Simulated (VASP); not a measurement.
Input:

```xyz
2
Lattice="-0.0469 2.3460 2.3460 2.2991 0.0000 2.2991 2.3460 2.3460 -0.0469" Properties=species:S:1:pos:R:3 pbc="T T T"
Na     0.0000     0.0000     0.0000
F      2.2991     2.3460     2.2991
```

Calculation: PBE GGA, VASP's PBE PAW potentials (set 64) (plane waves; VASP). Numerical set-up: 600 eV cut-off, 10×10×10 Γ-centred mesh, Gaussian smearing of 0.050 eV, potentials Na_pv F.

Give the stress tensor in GPa (positive for a compressed cell).

```
0.06  0.00  1.08
0.00  0.00  0.00
1.08  0.00  0.06
```
The pressure is its mean diagonal, 0.04 GPa.

The compound is NaF in the rock salt structure. This cell was strained or had an atom moved on purpose.
